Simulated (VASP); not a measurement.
Consider the following.

```
CELL_PARAMETERS angstrom
      3.94328     0.00000     0.00000
     -1.97164     3.41498     0.00000
      0.00000     0.00000     3.78441
ATOMIC_POSITIONS crystal
  Te 0.00000 0.00000 0.00000
  Cu 0.33333 0.66667 0.38014
  Cu 0.66667 0.33333 0.61986
```

Computed with PBEsol GGA, VASP's PBE PAW potentials (set 64) (plane waves; VASP). Settings: 400 eV cut-off, 10×10×9 Γ-centred mesh, tetrahedra with Blöchl corrections, potentials Te Cu.

The cores are frozen, which limits the accuracy of field gradients.

**Question.** Give the principal components of the electric field gradient (V/Å²) and the asymmetry η at each nucleus.

**Answer.** 
| atom | Vxx | Vyy | Vzz | η |
|---|---|---|---|---|
| Te1 | -9.6 | -9.6 | 19.2 | 0.00 |
| Cu2 | -4.5 | -4.5 | 9.1 | 0.00 |
| Cu3 | -4.5 | -4.5 | 9.1 | 0.00 |

The structure was generated: Cu2Te was put into the CdI2 type (P-3m1), which need not be its known phase. It was relaxed first, which changed the volume by -32 %.
